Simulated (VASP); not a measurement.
Method: PBEsol GGA, VASP's PBE PAW potentials (set 64) (plane waves; VASP).

Input for VASP

### KPOINTS
```
Regular mesh
0
Gamma
8 8 8
```

INCAR:
```
! general
SYSTEM   =  Li2Se
PREC     =  Accurate
ENCUT    =  620
LREAL    =  .False.
LASPH    =  .True.

! electronic loop
EDIFF    =  1E-6
NELM     =  100
ALGO     =  Normal
LMAXMIX  =  4

! smearing
ISMEAR   =  0
SIGMA    =  0.05

! functional
GGA      =  PS

! ions
IBRION   =  2
NSW      =  40
ISIF     =  3
EDIFFG   =  -0.02
PSTRESS  =  450

! output
LWAVE    =  .False.
LCHARG   =  .False.
```

File POSCAR:
```
Li2Se
1
   -0.0000000000     2.5257701890     2.5257701890
    2.5257701890    -0.0000000000     2.5257701890
    2.5257701890     2.5257701890     0.0000000000
Li Se
2 1
Direct
  0.2500000000   0.2500000000   0.2500000000
  0.7500000000   0.7500000000   0.7500000000
  0.0000000000   0.0000000000   0.0000000000
```

POTCAR, in this order: Li_sv Se (PBE.64 set). Program: vasp_std.

The resulting files:

File OSZICAR:
```
       N       E                     dE             d eps       ncg     rms          rms(c)
DAV:   1     0.482981714792E+02    0.48298E+02   -0.66920E+03   580   0.142E+03
DAV:   2    -0.423992521414E+01   -0.52538E+02   -0.50044E+02   718   0.231E+02
DAV:   3    -0.969398529974E+01   -0.54541E+01   -0.54329E+01   960   0.596E+01
DAV:   4    -0.981809478275E+01   -0.12411E+00   -0.12392E+00   768   0.104E+01
DAV:   5    -0.981949217171E+01   -0.13974E-02   -0.13964E-02   826   0.103E+00    0.370E+00
DAV:   6    -0.964464420039E+01    0.17485E+00   -0.24841E-01   624   0.264E+00    0.238E+00
DAV:   7    -0.962409235256E+01    0.20552E-01   -0.18842E-01   690   0.272E+00    0.879E-01
DAV:   8    -0.962896150230E+01   -0.48691E-02   -0.26556E-02   670   0.153E+00    0.216E-01
DAV:   9    -0.962889996399E+01    0.61538E-04   -0.97724E-04   804   0.246E-01    0.804E-02
DAV:  10    -0.962899534374E+01   -0.95380E-04   -0.33969E-04   612   0.236E-01    0.196E-02
DAV:  11    -0.962899770665E+01   -0.23629E-05   -0.19668E-05   778   0.545E-02    0.876E-03
DAV:  12    -0.962899816204E+01   -0.45539E-06   -0.17041E-06   678   0.154E-02
   1 F= -.57764675E+00 E0= -.57764675E+00  d E =-.577647E+00
```

### OUTCAR
```
------------------------ aborting loop because EDIFF is reached ----------------------------------------
  FORCE on cell =-STRESS in cart. coord.  units (eV):
  Direction    XX          YY          ZZ          XY          YZ          ZX
  --------------------------------------------------------------------------------------
  Total        9.0483405      9.0483405      9.0483405      0.0000000      0.0000000      0.0000000
  in kB      449.8503077    449.8503077    449.8503077      0.0000000      0.0000000      0.0000000
  external PRESSURE =      -0.1496923 kB  Pullay stress =     450.0000000 kB
  volume of cell :       32.23
      direct lattice vectors                 reciprocal lattice vectors
     0.000000000  2.525770189  2.525770189    -0.197959419  0.197959419  0.197959419
     2.525770189  0.000000000  2.525770189     0.197959419 -0.197959419  0.197959419
     2.525770189  2.525770189  0.000000000     0.197959419  0.197959419 -0.197959419
 POSITION                                       TOTAL-FORCE (eV/Angst)
 -----------------------------------------------------------------------------------
      1.26289      1.26289      1.26289        -0.000000     -0.000000     -0.000000
      3.78866      3.78866      3.78866         0.000000      0.000000     -0.000000
      0.00000      0.00000      0.00000         0.000000     -0.000000      0.000000
 -----------------------------------------------------------------------------------
    total drift:                                0.000000     -0.000000      0.000000
  FREE ENERGIE OF THE ION-ELECTRON SYSTEM (eV)
  ---------------------------------------------------
  free  energy   TOTEN  =        -9.6289981620 eV

  energy  without entropy=       -9.6289981620  energy(sigma->0) =       -9.62899816
  enthalpy is  TOTEN    =        -0.5776467521 eV   P V=        9.0513514099

 reached required accuracy - stopping structural energy minimisation
```
(Selected blocks of OUTCAR.)

The compound is Li2Se in the antifluorite structure. It was relaxed first under an external pressure of 45 GPa.
